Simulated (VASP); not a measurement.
VASP runs on AlSb (zinc blende) share one base input (PBE GGA, plane waves, VASP's PBE PAW potentials (set 64)) and change the settings named in each case.

INCAR:
```
! general
SYSTEM   =  AlSb
PREC     =  Accurate
ENCUT    =  400   ! plane-wave cut-off (eV)
LREAL    =  F   ! projection in real space or not
LASPH    =  T   ! aspherical one-centre terms

! electronic loop
EDIFF    =  1E-6   ! SCF stop (eV)
NELM     =  100   ! most electronic steps
ALGO     =  Normal
LMAXMIX  =  4   ! l cut-off of mixed one-centre charges

! smearing
ISMEAR   =  0   ! Gaussian
SIGMA    =  0.05   ! width (eV)

! functional
GGA      =  PE   ! PBE

! ions
ISIF     =  2   ! forces and stress, cell fixed

! output
LWAVE    =  F
LCHARG   =  F
```

**POSCAR**
```
AlSb
1
    0.0000000000     3.1314000000     3.1314000000
    3.1314000000     0.0000000000     3.1314000000
    3.1314000000     3.1314000000     0.0000000000
Al Sb
1 1
Direct
  0.0000000000   0.0000000000   0.0000000000
  0.2500000000   0.2500000000   0.2500000000
```

**KPOINTS**
```
Automatic mesh
0
Gamma
7 7 7
0 0 0
```

POTCAR, in this order: Al Sb (PBE.64 set). Program: vasp_std.

```csv
change,E(σ→0) (eV/atom),pressure (GPa),irreducible k-points
base run,-4.1037,-0.71,20
KPOINTS 3×3×3 Monkhorst-Pack mesh,-3.8895,0.07,4
KPOINTS 5×5×5 Monkhorst-Pack mesh,?,?,10
KPOINTS 6×6×6 Monkhorst-Pack mesh,-4.1068,-0.70,28
KPOINTS 8×8×8 Monkhorst-Pack mesh,-4.1068,-0.70,60
```

Some entries are withheld; supply them.

- KPOINTS 5×5×5 Monkhorst-Pack mesh, E(σ→0) (eV/atom): -4.0855
- KPOINTS 5×5×5 Monkhorst-Pack mesh, pressure (GPa): -0.67

Unless said otherwise, spin-orbit coupling is left out, though it shifts the bands of the heavy elements here.

Left out are runs that ran out of time, are held back, or changed the cell or the kind of run, fixed moments of cells without a moment, rows past the twelfth, gaps on odd meshes, pressures of charged cells and columns that move by less than the noise.

The compound is AlSb in the zinc blende structure. The cell was not relaxed at this level.
